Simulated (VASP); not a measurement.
# TePdO in VASP: a series of runs

The runs below take TePdO through single point, with PBE.

Program: VASP 6.6.1. These are calculated values, not measurements. Logs are shortened: lines on timing, memory, paths and dates and some standing lists are left out, and cuts for length are marked.

### 1 The structure

The cell holds a slab with vacuum, 3 atoms: a = 3.583 Å, b = 3.583 Å, c = 29.603 Å, α = 90.00°, β = 90.00°, γ = 120.00°.

The cell was built by a generator and needn't be a form met in nature.

### 2 Single point, PBE

Input file INCAR:

```
PREC = Accurate
ENCUT = 520
EDIFF = 1E-6
ISMEAR = -1
SIGMA = 0.02
LREAL = False
LASPH = True
NELM = 80
ALGO = Normal
ISIF = 2
LWAVE = False
LCHARG = False
LDIPOL = True
IDIPOL = 3
DIPOL = 0.5 0.5 0.304
GGA = PE
NBANDS = 18
```

Input file KPOINTS:

```
regular mesh
0
Gamma
  6 6 1
```

Input file POSCAR:

```
TePdO
1.0
    3.5829981333      0.0000000000      0.0000000000
   -1.7914990667      3.1029674052      0.0000000000
    0.0000000000      0.0000000000     29.6027251312
Pd O Te
1 1 1
Direct
    0.0000000000      0.0000000000      0.3109476040
    0.3333333333      0.6666666667      0.3393902840
    0.6666666667      0.3333333333      0.2617403034
```

Potentials or basis: VASP PAW PBE potentials, release 64 (Pd, O, Te).

Started as:

```
$ cat potpaw_PBE.64/Pd/POTCAR potpaw_PBE.64/O/POTCAR potpaw_PBE.64/Te/POTCAR > POTCAR
$ mpirun -np 1 vasp_std > vasp.out
```

OUTCAR:

```text
PREC = Accurate
   ENCUT = 520
   EDIFF = 1E-6
   ISMEAR = -1
   LREAL = False
   LASPH = True
   NELM = 80
   ISIF = 2
   GGA = PE

 ion  position               nearest neighbor table
   1  0.000  0.000  0.311-   2 2.23   2 2.23   2 2.23   3 2.53   3 2.53   3 2.53
   2  0.333  0.667  0.339-   1 2.23   1 2.23   1 2.23
   3  0.667  0.333  0.262-   1 2.53   1 2.53   1 2.53

  LATTYP: Found a hexagonal cell.
 ALAT       =     3.5829981333
 C/A-ratio  =     8.2619984800

  Lattice vectors:

 A1 = (   3.5829981333,   0.0000000000,   0.0000000000)
 A2 = (  -1.7914990667,   3.1029674052,   0.0000000000)
 A3 = (   0.0000000000,   0.0000000000,  29.6027251312)

Analysis of symmetry for initial positions (statically):
=====================================================================
 Subroutine PRICEL returns:
 Original cell was already a primitive cell.

 Routine SETGRP: Setting up the symmetry group for a
 hexagonal supercell.

 Subroutine GETGRP returns: Found  6 space group operations
 (whereof  6 operations were pure point group operations)
 out of a pool of 24 trial point group operations.

The static configuration has the point symmetry C_3v.

Analysis of symmetry for dynamics (positions and initial velocities):
=====================================================================
 Subroutine PRICEL returns:
 Original cell was already a primitive cell.

 Routine SETGRP: Setting up the symmetry group for a
 hexagonal supercell.

 Subroutine GETGRP returns: Found  6 space group operations
 (whereof  6 operations were pure point group operations)
 out of a pool of 24 trial point group operations.

The dynamic configuration has the point symmetry C_3v.

 Subroutine INISYM returns: Found  6 space group operations
 (whereof  6 operations are pure point group operations),
 and found     1 'primitive' translations

----------------------------------------------------------------------------------------

                                     Primitive cell

  volume of cell :     329.1209

  direct lattice vectors                    reciprocal lattice vectors
     3.582998133  0.000000000  0.000000000     0.279095875  0.161136079  0.000000000
    -1.791499067  3.102967405  0.000000000     0.000000000  0.322272157  0.000000000
     0.000000000  0.000000000 29.602725131     0.000000000  0.000000000  0.033780674

  length of vectors
     3.582998133  3.582998133 29.602725131     0.322272157  0.322272157  0.033780674

  position of ions in fractional coordinates (direct lattice)
     0.000000000  0.000000000  0.310947604
     0.333333333  0.666666667  0.339390284
     0.666666667  0.333333333  0.261740303

  ion indices of the primitive-cell ions
   primitive index   ion index
                 1           1
                 2           2
                 3           3

----------------------------------------------------------------------------------------

 KPOINTS: regular mesh

Automatic generation of k-mesh.
 Grid dimensions read from file:
 generate k-points for:    6    6    1

 Generating k-lattice:

  Cartesian coordinates                     Fractional coordinates (reciprocal lattice)
     0.046515979  0.026856013  0.000000000     0.166666667  0.000000000  0.000000000
     0.000000000  0.053712026  0.000000000     0.000000000  0.166666667  0.000000000
     0.000000000  0.000000000  0.033780674     0.000000000  0.000000000  1.000000000

  Length of vectors
     0.053712026  0.053712026  0.033780674

  Shift w.r.t. Gamma in fractional coordinates (k-lattice)
     0.000000000  0.000000000  0.000000000

 Subroutine IBZKPT returns following result:
 ===========================================

 Found      7 irreducible k-points:

 Following reciprocal coordinates:
            Coordinates               Weight
  0.000000  0.000000  0.000000      1.000000
  0.166667  0.000000  0.000000      6.000000
  0.333333  0.000000  0.000000      6.000000
  0.500000  0.000000  0.000000      3.000000
  0.166667  0.166667  0.000000      6.000000
  0.333333  0.166667  0.000000     12.000000
  0.333333  0.333333  0.000000      2.000000
   k-points           NKPTS =      7   k-points in BZ     NKDIM =      7   number of bands    NBANDS=     18
   number of dos      NEDOS =    301   number of ions     NIONS =      3
   total plane-waves  NPLWV = 175616
   dimension x,y,z NGX =    28 NGY =   28 NGZ =  224
   dimension x,y,z NGXF=    56 NGYF=   56 NGZF=  448
   ions per type =               1   1   1
   NGX,Y,Z   is equivalent  to a cutoff of  12.99, 12.99, 12.58 a.u.
   NGXF,Y,Z  is equivalent  to a cutoff of  25.98, 25.98, 25.16 a.u.
 SYSTEM =  unknown system
   PREC   = accura    normal or accurate (medium, high low for compatibility)
   ISTART =      0    job   : 0-new  1-cont  2-samecut
   ICHARG =      2    charge: 1-file 2-atom 10-const
   ISPIN  =      1    spin polarized calculation?
   LNONCOLLINEAR =      F non collinear calculations
   LSORBIT =      F    spin-orbit coupling
   LASPH  =      T    aspherical Exc in radial PAW
   ENCUT  =  520.0 eV  38.22 Ry    6.18 a.u.   6.66  6.66 55.04*2*pi/ulx,y,z
   NELM   =     80;   NELMIN=  2; NELMDL= -5     # of ELM steps
   EDIFF  = 0.1E-05   stopping-criterion for ELM
   LREAL  =      F    real-space projection
   EDIFFG = 0.1E-04   stopping-criterion for IOM
   NSW    =      0    number of steps for IOM
   IBRION =     -1    ionic relax: 0-MD 1-quasi-New 2-CG
   NFREE  =      0    steps in history (QN), initial steepest desc. (CG)
   ISIF   =      2    stress and relaxation
   ISYM   =      2    0-nonsym 1-usesym 2-fastsym
   POTIM  = 0.5000    time-step for ionic-motion
   TEBEG  =    0.0;   TEEND  =   0.0 temperature during run
   PSTRESS=    0.0 pullay stress
   NELECT =      22.0000    total number of electrons
   NUPDOWN=      -1.0000    fix difference up-down
   EMIN   =  10.00;   EMAX   =-10.00  energy-range for DOS
   EFERMI =   0.00;   METHOD = LEGACY
   ISMEAR =    -1;   SIGMA  =   0.02  broadening in eV -4-tet -1-fermi 0-gaus
   EFERMI_NEDOS =   21; number of points for ismear=-14 and -15
   IALGO  =     38    algorithm
   IMIX   =      4    mixing-type and parameters
     AMIX     =   0.40;   BMIX     =  1.00
     AMIX_MAG =   1.60;   BMIX_MAG =  1.00
  volume/ion in A,a.u.               =     109.71       740.34
  Fermi-wavevector in a.u.,A,eV,Ry     =   0.664401  1.255537  6.006010  0.441429
  Thomas-Fermi vector in A             =   1.738078
   LORBIT       =      0    0 simple, 1 ext, 2 COOP (PROOUT), +10 PAW based schemes
   GGA     = PE    functional components
   LHFCALC =     F    Hartree Fock is set to
   AEXX    =    0.0000 exact exchange contribution
   IVDW    =     0    specifies the selected vdW correction
   LEPSILON=     F    determine dielectric tensor
   LRPA    =     F    only Hartree local field effects (RPA)
 non-spin polarized calculation
  energy-cutoff  :      520.00
  volume of cell :      329.12
 maximum number of plane-waves:      8931
 NGX is ok and might be reduce to    28
   NGX = 13   NGY = 13   NGZ =111

 number of electron      22.0000002 magnetization

 dipolmoment           0.000000      0.000000      0.182687 electrons x Angstroem

 Free energy of the ion-electron system (eV)
  ---------------------------------------------------
  ext. energy  EPLUGINS =         0.00000000
  ---------------------------------------------------
  free energy    TOTEN  =       -13.32117103 eV

  energy without entropy =      -13.31677196  energy(sigma->0) =      -13.31897149

 E-fermi :  -3.8512     XC(G=0):  -2.1676

 val. band max:       -3.8653934022   @ k =   0.1667   0.1667   0.0000
 cond. band min:      -3.2429467571   @ k =   0.3333   0.1667   0.0000
 fundamental gap:      0.6224466451
 Fermi energy:        -3.8511888779

 k-point     1 :       0.0000    0.0000    0.0000
  band No.  band energies     occupation
      1     -20.5479      2.00000
      2     -16.4387      2.00000
      3      -8.8761      2.00000
      4      -8.8761      2.00000
      5      -8.6719      2.00000
      6      -6.8259      2.00000
[... 10 lines left out ...]
     17       2.0177      0.00000
     18       2.9764      0.00000

 k-point     2 :       0.1667    0.0000    0.0000
  band No.  band energies     occupation
      1     -20.4741      2.00000
      2     -16.2171      2.00000
      3      -9.1291      2.00000
      4      -8.6958      2.00000
      5      -8.1435      2.00000
      6      -7.1453      2.00000
[... 10 lines left out ...]
     17       2.4794      0.00000
     18       3.3066      0.00000

 k-point     3 :       0.3333    0.0000    0.0000
  band No.  band energies     occupation
      1     -20.3407      2.00000
      2     -15.6171      2.00000
      3      -9.1907      2.00000
      4      -8.4999      2.00000
      5      -8.3829      2.00000
      6      -7.1257      2.00000
[... 10 lines left out ...]
     17       2.8386      0.00000
     18       3.2958      0.00000

 k-point     4 :       0.5000    0.0000    0.0000
  band No.  band energies     occupation
      1     -20.2818      2.00000
      2     -15.1802      2.00000
      3      -9.8892      2.00000
      4      -8.3132      2.00000
      5      -8.2127      2.00000
      6      -6.8218      2.00000
[... 10 lines left out ...]
     17       4.1166      0.00000
     18       4.6644      0.00000

 k-point     5 :       0.1667    0.1667    0.0000
  band No.  band energies     occupation
      1     -20.3727      2.00000
      2     -15.7954      2.00000
      3      -9.0760      2.00000
      4      -8.4963      2.00000
      5      -8.0164      2.00000
      6      -7.6363      2.00000
[... 10 lines left out ...]
     17       3.1125      0.00000
     18       3.8148      0.00000

 k-point     6 :       0.3333    0.1667    0.0000
  band No.  band energies     occupation
      1     -20.2840      2.00000
      2     -15.1975      2.00000
      3      -9.5141      2.00000
      4      -8.3195      2.00000
      5      -8.1871      2.00000
      6      -7.4995      2.00000
[... 10 lines left out ...]
     17       3.9907      0.00000
     18       4.5515      0.00000

 k-point     7 :       0.3333    0.3333    0.0000
  band No.  band energies     occupation
      1     -20.2593      2.00000
      2     -14.9481      2.00000
      3      -9.4019      2.00000
      4      -8.6775      2.00000
      5      -7.8585      2.00000
      6      -7.4665      2.00000
[... 10 lines left out ...]
     17       5.1477      0.00000
     18       5.6294      0.00000

------------------------ aborting loop because EDIFF is reached ----------------------------------------

 vacuum level on the upper side and lower side of the slab       (xc-potential included)         1.453        -1.467

  FORCE on cell =-STRESS in cart. coord.  units (eV):
  Direction    XX          YY          ZZ          XY          YZ          ZX
  --------------------------------------------------------------------------------------
  -------------------------------------------------------------------------------------
  Total        0.8591457      0.8591457      0.6016039     -0.0000000      0.0000000      0.0000000
  in kB        4.1823649      4.1823649      2.9286382     -0.0000000      0.0000000      0.0000000
  external PRESSURE =       3.7644560 kB  Pullay stress =       0.0000000 kB

 VOLUME and BASIS-vectors are now :
 -----------------------------------------------------------------------------
  energy-cutoff  :      520.00
  volume of cell :      329.12
      direct lattice vectors                 reciprocal lattice vectors
     3.582998133  0.000000000  0.000000000     0.279095875  0.161136079  0.000000000
    -1.791499067  3.102967405  0.000000000     0.000000000  0.322272157  0.000000000
     0.000000000  0.000000000 29.602725131     0.000000000  0.000000000  0.033780674

 POSITION                                       TOTAL-FORCE (eV/Angst)
 -----------------------------------------------------------------------------------
      0.00000      0.00000      9.20490        -0.000000      0.000000      0.403195
     -0.00000      2.06864     10.04688         0.000000     -0.000000      0.015867
      1.79150      1.03432      7.74823        -0.000000     -0.000000     -0.419062
 -----------------------------------------------------------------------------------
    total drift:                               -0.000001      0.000000      0.000209

  FREE ENERGIE OF THE ION-ELECTRON SYSTEM (eV)
  ---------------------------------------------------
  free  energy   TOTEN  =       -13.3211710278 eV

  energy  without entropy=      -13.3167719620  energy(sigma->0) =      -13.31897149

 vacuum level on the upper side and lower side of the slab         3.510         0.539
```

Run time: 92 s. Hardware: 1 thread of Intel Xeon Platinum 8259CL at 2.50GHz (Skylake/Cascade Lake), shared host; peak memory 0.43 GiB.

What came out:

* Free energy: -13.3212 eV
* Largest force: 0.419 eV/Å
* Band gap on the k mesh: none (metal or under the smearing width)

Forces in eV/Å, atoms in the order of the input:
```
Pd   0.000  0.000  0.403
O    0.000  0.000  0.016
Te   0.000  0.000 -0.419
```

Levels at points of the mesh, in eV from the Fermi level:
```
           k point  band 9  band 10  band 11  band 12  band 13  band 14
(0.00, 0.00, 0.00)   -0.37    -0.22    -0.22     2.78     2.78     3.65
(0.50, 0.00, 0.00)   -2.04    -1.72    -0.71     1.31     2.03     4.70
```

Spin-orbit coupling is left out, which matters for the levels of Te.

### 3 Single point, PBE

Input file INCAR:

```
SYSTEM = TePdO
PREC = Accurate
ENCUT = 520
EDIFF = 1E-6
ISMEAR = 1
SIGMA = 0.05
LREAL = .False.
LASPH = .True.
NELM = 60
ALGO = Normal
ISIF = 2
LWAVE = .False.
LCHARG = .True.
LDIPOL = .True.
IDIPOL = 3
DIPOL = 0.5 0.5 0.304
GGA = PE
LELF = .True.
LVHAR = .True.
LVACPOTAV = .True.
NBANDS = 18
```

Input file KPOINTS:

```
Automatic mesh
0
Gamma
  6 6 1
  0 0 0
```

POSCAR is that of step 2.

Potentials or basis: VASP PAW PBE potentials, release 64 (Pd, O, Te).

Started as:

```
$ cat potpaw_PBE.64/Pd/POTCAR potpaw_PBE.64/O/POTCAR potpaw_PBE.64/Te/POTCAR > POTCAR
$ mpirun -np 1 vasp_std > vasp.out
```

OUTCAR:

```text
SYSTEM = TePdO
   PREC = Accurate
   ENCUT = 520
   EDIFF = 1E-6
   ISMEAR = 1
   LREAL = .False.
   LASPH = .True.
   NELM = 60
   ISIF = 2
   GGA = PE

 ion  position               nearest neighbor table
   1  0.000  0.000  0.311-   2 2.23   2 2.23   2 2.23   3 2.53   3 2.53   3 2.53
   2  0.333  0.667  0.339-   1 2.23   1 2.23   1 2.23
   3  0.667  0.333  0.262-   1 2.53   1 2.53   1 2.53

  LATTYP: Found a hexagonal cell.
 ALAT       =     3.5829981333
 C/A-ratio  =     8.2619984800

  Lattice vectors:

 A1 = (   3.5829981333,   0.0000000000,   0.0000000000)
 A2 = (  -1.7914990667,   3.1029674052,   0.0000000000)
 A3 = (   0.0000000000,   0.0000000000,  29.6027251312)

Analysis of symmetry for initial positions (statically):
=====================================================================
 Subroutine PRICEL returns:
 Original cell was already a primitive cell.

 Routine SETGRP: Setting up the symmetry group for a
 hexagonal supercell.

 Subroutine GETGRP returns: Found  6 space group operations
 (whereof  6 operations were pure point group operations)
[... 153 lines left out ...]

 val. band max:       -3.8654820519   @ k =   0.1667   0.1667   0.0000
 cond. band min:      -3.2429570584   @ k =   0.3333   0.1667   0.0000
 fundamental gap:      0.6225249935
 Fermi energy:        -3.8556821315

 k-point     1 :       0.0000    0.0000    0.0000
  band No.  band energies     occupation
      1     -20.5480      2.00000
      2     -16.4388      2.00000
      3      -8.8760      2.00000
      4      -8.8760      2.00000
      5      -8.6720      2.00000
      6      -6.8258      2.00000
[... 124 lines left out ...]
      5      -7.8585      2.00000
      6      -7.4664      2.00000
[... 10 lines left out ...]
     17       5.1477      0.00000
     18       5.6299      0.00000

------------------------ aborting loop because EDIFF is reached ----------------------------------------

  FORCE on cell =-STRESS in cart. coord.  units (eV):
  Direction    XX          YY          ZZ          XY          YZ          ZX
  --------------------------------------------------------------------------------------
  -------------------------------------------------------------------------------------
  Total        0.8589446      0.8589446      0.5992116     -0.0000000      0.0000000      0.0000000
  in kB        4.1813859      4.1813859      2.9169925     -0.0000000      0.0000000      0.0000000
  external PRESSURE =       3.7599214 kB  Pullay stress =       0.0000000 kB

 VOLUME and BASIS-vectors are now :
 -----------------------------------------------------------------------------
  energy-cutoff  :      520.00
  volume of cell :      329.12
      direct lattice vectors                 reciprocal lattice vectors
     3.582998133  0.000000000  0.000000000     0.279095875  0.161136079  0.000000000
    -1.791499067  3.102967405  0.000000000     0.000000000  0.322272157  0.000000000
     0.000000000  0.000000000 29.602725131     0.000000000  0.000000000  0.033780674

 POSITION                                       TOTAL-FORCE (eV/Angst)
 -----------------------------------------------------------------------------------
      0.00000      0.00000      9.20490         0.000000     -0.000000      0.405111
     -0.00000      2.06864     10.04688        -0.000000      0.000000      0.013569
      1.79150      1.03432      7.74823         0.000000     -0.000000     -0.418680
 -----------------------------------------------------------------------------------
    total drift:                               -0.000001      0.000000      0.000208

  FREE ENERGIE OF THE ION-ELECTRON SYSTEM (eV)
  ---------------------------------------------------
  free  energy   TOTEN  =       -13.3189601852 eV

  energy  without entropy=      -13.3170488645  energy(sigma->0) =      -13.31832308

 vacuum level on the upper side and lower side of the slab         3.518         0.545
```

Wall time 100 s (1 thread of Intel Xeon Platinum 8259CL at 2.50GHz (Skylake/Cascade Lake), shared host); peak memory 0.43 GiB.

Results:

```yaml
Free_energy: -13.3190 eV
Largest_force: 0.419 eV/Å
Band_gap_on_the_k_mesh: none (metal or under the smearing width)
Work_function_of_the_upper_face: 7.37 eV
Work_function_of_the_lower_face: 4.40 eV
```

Forces in eV/Å, atoms in the order of the input:
```
Pd   0.000  0.000  0.405
O    0.000  0.000  0.014
Te   0.000  0.000 -0.419
```

(Continued in part 2 of 2.)
